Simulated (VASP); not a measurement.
# ZnBr2 (Fm-3m) in VASP: further runs

Runs on ZnBr2. Level: r2SCAN. Tasks: relaxation of cell and atoms, single point.

Program: VASP 6.6.1. These are calculated values, not measurements. Logs are shortened: lines on timing, memory, paths and dates and some standing lists are left out, and cuts for length are marked.

**1. The crystal as given**

The structure is cubic, space group Fm-3m (No. 225). The conventional cell has a = 6.759 Å, b = 6.759 Å, c = 6.759 Å, α = 90.00°, β = 90.00°, γ = 90.00°. Around Zn (site symmetry m-3m) lie 8 Br at 2.93 Å. Around Br (site symmetry -43m) lie 4 Zn at 2.93 Å.

The cell was built by a generator and needn't be a form met in nature.

**2. Relaxation of cell and atoms, r2SCAN**

File POSCAR:

```
ZnBr2
1.0
    0.0000000000      3.3796126001      3.3796126001
    3.3796126001      0.0000000000      3.3796126001
    3.3796126001      3.3796126001      0.0000000000
Zn Br
1 2
Direct
    0.0000000000      0.0000000000      0.0000000000
    0.2500000000      0.2500000000      0.2500000000
    0.7500000000      0.7500000000      0.7500000000
```

File INCAR.step1:

```
PREC = Accurate ; ENCUT = 600
ISMEAR = -1 ; SIGMA = 0.02
LREAL = False ; LASPH = True
NELM = 100 ; GGA = PE
ALGO = Normal ; EDIFF = 1E-4
LWAVE = True ; LCHARG = False
```

File INCAR.step2:

```
PREC = Accurate ; ENCUT = 600
EDIFF = 1E-6 ; ISMEAR = -1
SIGMA = 0.02 ; LREAL = False
LASPH = True ; NELM = 100
ALGO = Normal ; ISIF = 3
LWAVE = False ; LCHARG = False
METAGGA = R2SCAN ; LMIXTAU = True
IBRION = 2 ; NSW = 80
EDIFFG = -0.005 ; ISTART = 1
```

File KPOINTS:

```
Automatic mesh
0
Gamma
  6 6 6
```

Potentials or basis: VASP PAW PBE potentials, release 64 (Zn, Br).

Run with:

```
> cat potpaw_PBE.64/Zn/POTCAR potpaw_PBE.64/Br/POTCAR > POTCAR
> cp INCAR.step1 INCAR
> mpirun -np 1 vasp_std > vasp.out
> cp INCAR.step2 INCAR
> mpirun -np 1 vasp_std > vasp.out
```

OUTCAR:

```text
PREC = Accurate
   ENCUT = 600
   EDIFF = 1E-6
   ISMEAR = -1
   LREAL = False
   LASPH = True
   NELM = 100
   ISIF = 3
   METAGGA = R2SCAN
   IBRION = 2
   NSW = 80
   EDIFFG = -0.005
   ISTART = 1

 ion  position               nearest neighbor table
   1  0.000  0.000  0.000-
   2  0.250  0.250  0.250-
   3  0.750  0.750  0.750-

  LATTYP: Found a face centered cubic cell.
 ALAT       =     6.7592252002

  Lattice vectors:

 A1 = (   0.0000000000,   3.3796126001,   3.3796126001)
 A2 = (   3.3796126001,   0.0000000000,   3.3796126001)
 A3 = (   3.3796126001,   3.3796126001,   0.0000000000)

Analysis of symmetry for initial positions (statically):
=====================================================================
 Subroutine PRICEL returns:
 Original cell was already a primitive cell.

 Routine SETGRP: Setting up the symmetry group for a
 face centered cubic supercell.

 Subroutine GETGRP returns: Found 48 space group operations
 (whereof 48 operations were pure point group operations)
 out of a pool of 48 trial point group operations.

The static configuration has the point symmetry O_h .

Analysis of symmetry for dynamics (positions and initial velocities):
=====================================================================
 Subroutine PRICEL returns:
 Original cell was already a primitive cell.

 Routine SETGRP: Setting up the symmetry group for a
 face centered cubic supercell.

 Subroutine GETGRP returns: Found 48 space group operations
 (whereof 48 operations were pure point group operations)
 out of a pool of 48 trial point group operations.

The dynamic configuration has the point symmetry O_h .

 Subroutine INISYM returns: Found 48 space group operations
 (whereof 48 operations are pure point group operations),
 and found     1 'primitive' translations

----------------------------------------------------------------------------------------

                                     Primitive cell

  volume of cell :      77.2024

  direct lattice vectors                    reciprocal lattice vectors
     0.000000000  3.379612600  3.379612600    -0.147945951  0.147945951  0.147945951
[... 137 lines left out ...]
  Total       -0.6483639     -0.6483639     -0.6483639     -0.0000000     -0.0000000     -0.0000000
  in kB      -13.4554636    -13.4554636    -13.4554636     -0.0000000     -0.0000000     -0.0000000
  external PRESSURE =     -13.4554636 kB  Pullay stress =       0.0000000 kB

 VOLUME and BASIS-vectors are now :
 -----------------------------------------------------------------------------
  energy-cutoff  :      600.00
  volume of cell :       77.20
      direct lattice vectors                 reciprocal lattice vectors
     0.000000000  3.379612600  3.379612600    -0.147945951  0.147945951  0.147945951
     3.379612600  0.000000000  3.379612600     0.147945951 -0.147945951  0.147945951
     3.379612600  3.379612600  0.000000000     0.147945951  0.147945951 -0.147945951

 POSITION                                       TOTAL-FORCE (eV/Angst)
 -----------------------------------------------------------------------------------
      0.00000      0.00000      0.00000        -0.000000      0.000000     -0.000000
      1.68981      1.68981      1.68981         0.000000      0.000000     -0.000000
      5.06942      5.06942      5.06942        -0.000000     -0.000000      0.000000
 -----------------------------------------------------------------------------------
    total drift:                               -0.000000      0.000000      0.000000

  FREE ENERGIE OF THE ION-ELECTRON SYSTEM (eV)
  ---------------------------------------------------
  free  energy   TOTEN  =       -36.6624048874 eV

  energy  without entropy=      -36.6622628174  energy(sigma->0) =      -36.66233385

--------------------------------------- Ionic step        2  -------------------------------------------

 number of electron      25.9999986 magnetization

 Free energy of the ion-electron system (eV)
  ---------------------------------------------------
  ext. energy  EPLUGINS =         0.00000000
  ---------------------------------------------------
  free energy    TOTEN  =       -36.67275037 eV

  energy without entropy =      -36.67271297  energy(sigma->0) =      -36.67273167

 E-fermi :   1.3762     XC(G=0):  -9.6312

 val. band max:        1.2729299880   @ k =   0.5000   0.5000   0.0000
 cond. band min:       1.4564881880   @ k =   0.0000   0.0000   0.0000
 fundamental gap:      0.1835582000
 Fermi energy:         1.3762259636

 k-point     1 :       0.0000    0.0000    0.0000
  band No.  band energies     occupation
      1     -14.4069      2.00000
      2     -12.5511      2.00000
      3      -5.8241      2.00000
      4      -5.8241      2.00000
      5      -5.8241      2.00000
      6      -5.6261      2.00000
[... 297 lines left out ...]
      4      -5.6869      2.00000
      5      -5.6692      2.00000
      6      -5.6261      2.00000
[... 9 lines left out ...]
     16       7.9212      0.00000
     17       9.2437      0.00000

------------------------ aborting loop because EDIFF is reached ----------------------------------------

  FORCE on cell =-STRESS in cart. coord.  units (eV):
  Direction    XX          YY          ZZ          XY          YZ          ZX
  --------------------------------------------------------------------------------------
  -------------------------------------------------------------------------------------
  Total        0.0139044      0.0139044      0.0139044      0.0000000     -0.0000000      0.0000000
  in kB        0.2977742      0.2977742      0.2977742      0.0000000     -0.0000000      0.0000000
  external PRESSURE =       0.2977742 kB  Pullay stress =       0.0000000 kB

 VOLUME and BASIS-vectors are now :
 -----------------------------------------------------------------------------
  energy-cutoff  :      600.00
  volume of cell :       74.81
      direct lattice vectors                 reciprocal lattice vectors
    -0.000000000  3.344375862  3.344375862    -0.149504727  0.149504727  0.149504727
     3.344375862 -0.000000000  3.344375862     0.149504727 -0.149504727  0.149504727
     3.344375862  3.344375862 -0.000000000     0.149504727  0.149504727 -0.149504727

 POSITION                                       TOTAL-FORCE (eV/Angst)
 -----------------------------------------------------------------------------------
      3.34438      3.34438      6.68875        -0.000000     -0.000000      0.000000
      1.67219      1.67219      1.67219        -0.000000     -0.000000     -0.000000
      5.01656      5.01656      5.01656         0.000000      0.000000      0.000000
 -----------------------------------------------------------------------------------
    total drift:                               -0.000000     -0.000000      0.000000

  FREE ENERGIE OF THE ION-ELECTRON SYSTEM (eV)
  ---------------------------------------------------
  free  energy   TOTEN  =       -36.6727503699 eV

  energy  without entropy=      -36.6727129731  energy(sigma->0) =      -36.67273167

 reached required accuracy - stopping structural energy minimisation
```

OUTCAR.step1:

```text
PREC = Accurate
   ENCUT = 600
   ISMEAR = -1
   LREAL = False
   LASPH = True
   NELM = 100
[... 533 lines left out ...]
      0.00000      0.00000      0.00000         0.000000      0.000000      0.000000
      1.68981      1.68981      1.68981         0.000000      0.000000      0.000000
      5.06942      5.06942      5.06942        -0.000000     -0.000000     -0.000000
 -----------------------------------------------------------------------------------
    total drift:                               -0.000000      0.000000      0.000000

  FREE ENERGIE OF THE ION-ELECTRON SYSTEM (eV)
  ---------------------------------------------------
  free  energy   TOTEN  =        -5.3310828164 eV

  energy  without entropy=       -5.3306472325  energy(sigma->0) =       -5.33086502
```

It took 5.4 min on 1 thread of AMD EPYC 7R43 (Zen 3), shared host; peak memory 0.22 GiB.

Results:

| Quantity | Value |
| --- | --- |
| Free energy | -36.6728 eV |
| Relaxed volume | 24.94 Å³/atom |
| Relaxed cell | a = 4.730 Å, b = 4.730 Å, c = 4.730 Å, α = 60.00°, β = 60.00°, γ = 60.00° |
| Space group after relaxing (to 0.05 Å) | Fm-3m (No. 225) |
| Energy gained by relaxing | 3.4 meV/atom |
| Ionic steps | 2 |
| Pressure after relaxing | 0.0 GPa |
| Band gap on the k mesh | 0.18 eV, indirect (least direct gap 1.37 eV) |

Step by step:
```
step  energy change (eV)  largest force (eV/Å)  pressure (GPa)  volume (Å³)
   1              0.0000                0.0000           -1.35        77.20
   2             -0.0103                0.0000            0.03        74.81
```

Final structure:
```
CELL_PARAMETERS angstrom
0.00000 3.34438 3.34438
3.34438 0.00000 3.34438
3.34438 3.34438 0.00000
ATOMIC_POSITIONS crystal
Zn 0.00000 0.00000 0.00000
Br 0.25000 0.25000 0.25000
Br 0.75000 0.75000 0.75000
```

Levels at points of the mesh, in eV from the valence-band top:
```
           k point  band 9  band 10  band 11  band 12  band 13  band 14  band 15  band 16  band 17
(0.00, 0.00, 0.00)   -2.83    -2.83    -1.18    -1.18    -1.18     0.18     4.59     4.59     4.59
(0.50, 0.00, 0.00)   -2.83    -2.73    -2.73    -2.12    -2.12     2.84     6.95     6.95     7.53
(0.50, 0.50, 0.00)   -4.18    -4.18    -0.35    -0.35     0.00     1.37     5.63     8.20     8.63
```

Caveat: the PAW data sets were made with another functional, which shifts forces and pressure a little. A k mesh can miss the band edges.

**3. Single point, r2SCAN**

This run uses another cell than the first one, of 24.97 Å³/atom, 0.970 times its volume.

File POSCAR:

```
ZnBr2
1.0
    0.0000000000      3.3459756167      3.3459756167
    3.3459756167      0.0000000000      3.3459756167
    3.3459756167      3.3459756167      0.0000000000
Zn Br
1 2
Direct
    0.0000000000      0.0000000000      0.0000000000
    0.2500000000      0.2500000000      0.2500000000
    0.7500000000      0.7500000000      0.7500000000
```

File INCAR.step1:

```
PREC     = Accurate       # precision mode
ENCUT    = 520            # plane-wave cutoff, eV
ISMEAR   = -1             # smearing method
SIGMA    = 0.02           # smearing width, eV
LREAL    = False          # projectors in reciprocal space
LASPH    = True           # aspherical terms in the spheres
NELM     = 100            # most SCF steps
NBANDS   = 20             # bands
GGA      = PE             # functional
ALGO     = Normal         # electronic algorithm
EDIFF    = 1E-4           # SCF threshold, eV
LWAVE    = True           # write WAVECAR
LCHARG   = False          # write CHGCAR
```

File INCAR.step2:

```
PREC     = Accurate       # precision mode
ENCUT    = 520            # plane-wave cutoff, eV
EDIFF    = 1E-7           # SCF threshold, eV
ISMEAR   = -1             # smearing method
SIGMA    = 0.02           # smearing width, eV
LREAL    = False          # projectors in reciprocal space
LASPH    = True           # aspherical terms in the spheres
NELM     = 100            # most SCF steps
ALGO     = Normal         # electronic algorithm
ISIF     = 2              # what is computed and relaxed
LWAVE    = False          # write WAVECAR
LCHARG   = True           # write CHGCAR
METAGGA  = R2SCAN         # meta-GGA
LMIXTAU  = True         
LELF     = True           # ELF
LVHAR    = True         
NBANDS   = 20             # bands
ISTART   = 1
```

File KPOINTS:

```
regular mesh
0
Gamma
  6 6 6
```

Potentials or basis: VASP PAW PBE potentials, release 64 (Zn, Br).

Run with:

```
> cat potpaw_PBE.64/Zn/POTCAR potpaw_PBE.64/Br/POTCAR > POTCAR
> cp INCAR.step1 INCAR
> mpirun -np 1 vasp_std > vasp.out
> cp INCAR.step2 INCAR
> mpirun -np 1 vasp_std > vasp.out
```

It took 3.6 min on 1 thread of AMD EPYC 7R43 (Zen 3), shared host; peak memory 0.17 GiB.

Results (log left out):

- Free energy: -36.6702 eV
- Pressure: 0.0 GPa
- Band gap on the k mesh: 0.18 eV, indirect (least direct gap 1.36 eV)

Levels at points of the mesh, in eV from the valence-band top:
```tsv
k point	band 10	band 11	band 12	band 13	band 14	band 15	band 16	band 17
(0.00, 0.00, 0.00)	-2.83	-1.18	-1.18	-1.18	0.18	4.60	4.60	4.60
(0.50, 0.00, 0.00)	-2.72	-2.72	-2.12	-2.12	2.83	6.95	6.95	7.53
(0.50, 0.50, 0.00)	-4.17	-0.35	-0.35	0.00	1.37	5.63	8.19	8.62
```

Caveat: the PAW data sets were made with another functional, which shifts forces and pressure a little. r2SCAN opens gaps a little over a GGA but as a rule still falls short of measured ones.
